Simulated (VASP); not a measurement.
A 63-atom supercell of BN (zinc blende) holds N vacancy in charge state +1. It is relaxed twice with PBE, with the total moment held at 0 and at 2 μB. The energies compared are HSE06 single points at these PBE geometries. Calculation: HSE06 screened hybrid, VASP's PBE PAW potentials (set 64) (plane waves; VASP). Settings: PREC = Normal, LREAL = Auto, ISYM = 0, NELECT = 250.0, EDIFF = 1E-5, 400 eV cut-off, 1×1×1 Γ-centred mesh, Gaussian smearing of 0.050 eV, potentials B N.

The cell is charged, with a uniform compensating background. The supercell is sampled at Γ alone, which is coarse: total energies, pressure and levels can be off, energies of defects by several tenths of an eV.

Which spin state lies lower, and by how much?

The state with 0 μB lies lower, by 3.79 eV.

The cell is a supercell with a defect, built from BN (zinc blende). The cell's shape comes from a PBE relaxation.
